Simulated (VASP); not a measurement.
# ZrCu (Pm-3m) in VASP: elastic constants with PBEsol

Aim: the elastic constants of ZrCu with PBEsol.

Program: VASP 6.6.1. These are calculated values, not measurements. Logs are shortened: lines on timing, memory, paths and dates and some standing lists are left out, and cuts for length are marked.

### 1 The cell of the first run

It takes space group Pm-3m (No. 221, cubic). The conventional cell has a = 3.224 Å, b = 3.224 Å, c = 3.224 Å, α = 90.00°, β = 90.00°, γ = 90.00°. Within 3.7 Å of Zr (site symmetry m-3m) lie 8 Cu at 2.79 Å and 6 Zr at 3.22 Å. Within 3.7 Å of Cu (site symmetry m-3m) lie 8 Zr at 2.79 Å and 6 Cu at 3.22 Å.

### 2 Elastic constants, PBEsol

The input, INCAR:

```
ALGO = Normal ; EDIFF = 1E-8
ENCUT = 600 ; GGA = PS
IBRION = 6 ; ISIF = 3
ISMEAR = 0 ; LASPH = T
LCHARG = T ; LREAL = F
LWAVE = F ; NBANDS = 18
NELM = 80 ; NFREE = 2
NSW = 1 ; POTIM = 0.015
PREC = Accurate ; SIGMA = 0.05
```

The input, KPOINTS:

```
k-points
0
Gamma
  10 10 10
```

The input, POSCAR:

```
ZrCu
1.0
    3.2244412562      0.0000000000      0.0000000000
    0.0000000000      3.2244412562      0.0000000000
    0.0000000000      0.0000000000      3.2244412562
Zr Cu
1 1
Direct
    0.0000000000      0.0000000000      0.0000000000
    0.5000000000      0.5000000000      0.5000000000
```

Potentials or basis: VASP PAW PBE potentials, release 64 (Zr_sv, Cu).

On the command line:

```
cat potpaw_PBE.64/Zr_sv/POTCAR potpaw_PBE.64/Cu/POTCAR > POTCAR
mpirun -np 1 vasp_std > vasp.out
```

OUTCAR:

```text
EDIFF = 1E-8
   ENCUT = 600
   GGA = PS
   IBRION = 6
   ISIF = 3
   ISMEAR = 0
   LASPH = T
   LREAL = F
   NELM = 80
   NFREE = 2
   NSW = 1
   POTIM = 0.015
   PREC = Accurate

 ion  position               nearest neighbor table
   1  0.000  0.000  0.000-   2 2.79   2 2.79   2 2.79   2 2.79   2 2.79   2 2.79   2 2.79   2 2.79

   2  0.500  0.500  0.500-   1 2.79   1 2.79   1 2.79   1 2.79   1 2.79   1 2.79   1 2.79   1 2.79

  LATTYP: Found a simple cubic cell.
 ALAT       =     3.2244412562

  Lattice vectors:

 A1 = (   3.2244412562,   0.0000000000,   0.0000000000)
 A2 = (   0.0000000000,   3.2244412562,   0.0000000000)
 A3 = (   0.0000000000,   0.0000000000,   3.2244412562)

Analysis of symmetry for initial positions (statically):
=====================================================================
 Subroutine PRICEL returns:
 Original cell was already a primitive cell.

 Routine SETGRP: Setting up the symmetry group for a
 simple cubic supercell.

 Subroutine GETGRP returns: Found 48 space group operations
 (whereof 48 operations were pure point group operations)
 out of a pool of 48 trial point group operations.

The static configuration has the point symmetry O_h .

Analysis of symmetry for dynamics (positions and initial velocities):
=====================================================================
 Subroutine PRICEL returns:
 Original cell was already a primitive cell.

 Routine SETGRP: Setting up the symmetry group for a
 simple cubic supercell.

 Subroutine GETGRP returns: Found 48 space group operations
 (whereof 48 operations were pure point group operations)
 out of a pool of 48 trial point group operations.

The dynamic configuration has the point symmetry O_h .

[... 346 lines left out ...]

 k-point     1 :       0.0000    0.0000    0.0000
  band No.  band energies     occupation
      1     -39.7365      2.00000
      2     -17.5677      2.00000
      3     -17.5677      2.00000
      4     -17.5675      2.00000
      5       1.5759      2.00000
      6       4.6666      2.00000
[... 481 lines left out ...]
      5       3.4121      2.00000
      6       5.1663      2.00000
[... 10 lines left out ...]
     17      18.6490      0.00000
     18      19.1203      0.00000

 [... further k-points ...]

------------------------ aborting loop because EDIFF is reached ----------------------------------------

  FORCE on cell =-STRESS in cart. coord.  units (eV):
  Direction    XX          YY          ZZ          XY          YZ          ZX
  --------------------------------------------------------------------------------------
  -------------------------------------------------------------------------------------
  Total        0.0561373      0.0563908      0.0563908      0.0000000      0.0000000      0.0000000
  in kB        2.6828636      2.6949788      2.6949788      0.0000000      0.0000000      0.0000000
  external PRESSURE =       2.6909404 kB  Pullay stress =       0.0000000 kB
[... 17 lines left out ...]
  FREE ENERGIE OF THE ION-ELECTRON SYSTEM (eV)
  ---------------------------------------------------
  free  energy   TOTEN  =       -13.6142173173 eV

  energy  without entropy=      -13.6114798771  energy(sigma->0) =      -13.61284860

 INTERNAL STRAIN TENSORS FROM STRAINED CELLS
 ============================================

 INTERNAL STRAIN TENSOR FOR ION    1 for displacements in x,y,z  (eV/Angst):
          X           Y           Z          XY          YZ          ZX
  --------------------------------------------------------------------------------
  x     0.00000     0.00000     0.00000     0.00000     0.00000     0.00000
  y     0.00000     0.00000     0.00000     0.00000     0.00000     0.00000
  z     0.00000     0.00000     0.00000     0.00000     0.00000     0.00000

 INTERNAL STRAIN TENSORS FROM DISPLACED ATOMS
 ============================================

 INTERNAL STRAIN TENSOR FOR ION    1 for displacements in x,y,z  (eV/Angst):
          X           Y           Z          XY          YZ          ZX
  --------------------------------------------------------------------------------
  x     0.00000     0.00000     0.00000     0.00000     0.00000     0.00000
  y     0.00000     0.00000     0.00000     0.00000     0.00000     0.00000
  z     0.00000     0.00000     0.00000     0.00000     0.00000     0.00000

 INTERNAL STRAIN TENSOR FOR ION    2 for displacements in x,y,z  (eV/Angst):
          X           Y           Z          XY          YZ          ZX
  --------------------------------------------------------------------------------
  x     0.00000     0.00000     0.00000     0.00000     0.00000     0.00000
  y     0.00000     0.00000     0.00000     0.00000     0.00000     0.00000
  z     0.00000     0.00000     0.00000     0.00000     0.00000     0.00000

 Eigenvectors and eigenvalues of the dynamical matrix
 ----------------------------------------------------

   1 f  =    4.689413 THz    29.464450 2PiTHz  156.421976 cm-1    19.393845 meV
             X         Y         Z           dx          dy          dz
      0.000000  0.000000  0.000000    -0.000000   -0.639063   -0.000000
      1.612221  1.612221  1.612221    -0.000000    0.769154    0.000000
[... 21 lines left out ...]
   6 f/i=    0.010403 THz     0.065361 2PiTHz    0.346992 cm-1     0.043022 meV
             X         Y         Z           dx          dy          dz
      0.000000  0.000000  0.000000    -0.000000   -0.000000    0.769154
      1.612221  1.612221  1.612221     0.000000    0.000000    0.639063

--------------------------------------------------------------------------------------------------------

 ELASTIC MODULI CONTR FROM IONIC RELAXATION (kBar)
 Direction    XX          YY          ZZ          XY          YZ          ZX
 --------------------------------------------------------------------------------
 XX           0.0000      0.0000      0.0000      0.0000      0.0000      0.0000
 YY           0.0000      0.0000      0.0000      0.0000      0.0000      0.0000
 ZZ           0.0000      0.0000      0.0000      0.0000      0.0000      0.0000
 XY           0.0000      0.0000      0.0000      0.0000      0.0000      0.0000
 YZ           0.0000      0.0000      0.0000      0.0000      0.0000      0.0000
 ZX           0.0000      0.0000      0.0000      0.0000      0.0000      0.0000
 --------------------------------------------------------------------------------

 TOTAL ELASTIC MODULI (kBar)
 Direction    XX          YY          ZZ          XY          YZ          ZX
 --------------------------------------------------------------------------------
 XX        1514.8172   1209.8356   1209.8356      0.0000      0.0000     -0.0000
 YY        1209.8356   1514.8172   1209.8356      0.0000      0.0000     -0.0000
 ZZ        1209.8356   1209.8356   1514.8172      0.0000      0.0000     -0.0000
 XY           0.0000      0.0000      0.0000    537.0525      0.0000      0.0000
 YZ           0.0000      0.0000      0.0000      0.0000    537.0525      0.0000
 ZX          -0.0000     -0.0000     -0.0000      0.0000      0.0000    537.0525
 --------------------------------------------------------------------------------
```

stdout:

```text
POSCAR found type information on POSCAR ZrCu
 POSCAR found :  2 types and       2 ions
 scaLAPACK will be used
 -----------------------------------------------------------------------------
|                                                                             |
|                                                                             |
|     You enforced a specific xc type in the INCAR file but a different       |
|     I HOPE YOU KNOW WHAT YOU ARE DOING!                                     |
|                                                                             |
[... 33 lines left out ...]
 Finite differences progress:
 bond charge predicted
 Finite differences progress:
 bond charge predicted
 Finite differences progress:
 bond charge predicted
 Finite differences progress:
 bond charge predicted
 Finite differences progress:
 bond charge predicted
 Finite differences progress:
```

It took 22 min on 1 thread of Oxide Virtual Turin-like, shared host; peak memory 0.47 GiB.

Results:

| Item | Value |
| --- | --- |
| Elastic constants C11, C12, C44 | 151, 121, 54 GPa |
| Voigt bulk modulus | 131 GPa |
| Highest phonon frequency at Γ | 156 cm⁻¹ |

Phonon frequencies in cm⁻¹ (negative: imaginary):
| q point | frequencies |
| --- | --- |
| (0.000, 0.000, 0.000) | 0 0 0 156 156 156 |

Elastic tensor in Voigt notation (GPa, in the Cartesian axes of the cell as first typed):
```
151 121 121   0   0   0
121 151 121   0   0   0
121 121 151   0   0   0
  0   0   0  54   0   0
  0   0   0   0  54   0
  0   0   0   0   0  54
```

Clamped-ion elastic tensor (GPa):
```
151 121 121   0   0   0
121 151 121   0   0   0
121 121 151   0   0   0
  0   0   0  54   0   0
  0   0   0   0  54   0
  0   0   0   0   0  54
```

Caveat: the PAW data sets were made with another functional, which shifts forces and pressure a little.
